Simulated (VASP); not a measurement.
Here is a VASP 6.6.1 calculation.

The input INCAR:

```
PREC = Accurate
ENCUT = 520
EDIFF = 1E-7
ISMEAR = 0
SIGMA = 0.1
LREAL = False
LASPH = True
NELM = 60
ALGO = Normal
ISIF = 2
LWAVE = False
LCHARG = False
GGA = PE
NBANDS = 26
```

Contents of KPOINTS:

```
regular mesh
0
Gamma
  6 6 2
```

File POSCAR:

```
SnCl3
1.0
    3.3445445900      0.0000000000      0.0000000000
   -1.6722723000      2.8964605800      0.0000000000
    0.0000000000      0.0000000000     10.4946458700
Sn Cl
1 3
Direct
    0.0000000000      0.0000000000      0.0000000000
    0.0000000000      0.0000000000      0.5000000000
    0.6666666700      0.3333333300      0.2591339900
    0.6666666700      0.3333333300      0.7408660100
```

Potentials or basis: VASP PAW PBE potentials, release 64 (Sn_d, Cl).

The run is started by

```sh
$ cat potpaw_PBE.64/Sn_d/POTCAR potpaw_PBE.64/Cl/POTCAR > POTCAR
$ mpirun -np 1 vasp_std > vasp.out
```

(1) Predict the largest force.

(2) Estimate the band gap on the k mesh.

## Answers

(1) 1.192 eV/Å.

(2) none (metal or under the smearing width).

Caveat: the k mesh is coarse (spacing up to 0.36 Å⁻¹), so the values aren't converged; an odd number of electrons without spin polarisation forces a metal; a magnetic or distorted state may lie lower.

Cost: the PBE single point behind this (4 atoms in its input) took 45 s of wall time on one MPI rank of Intel Xeon Platinum 8259CL (Skylake/Cascade Lake). The host was shared with other jobs, which can slow a run.
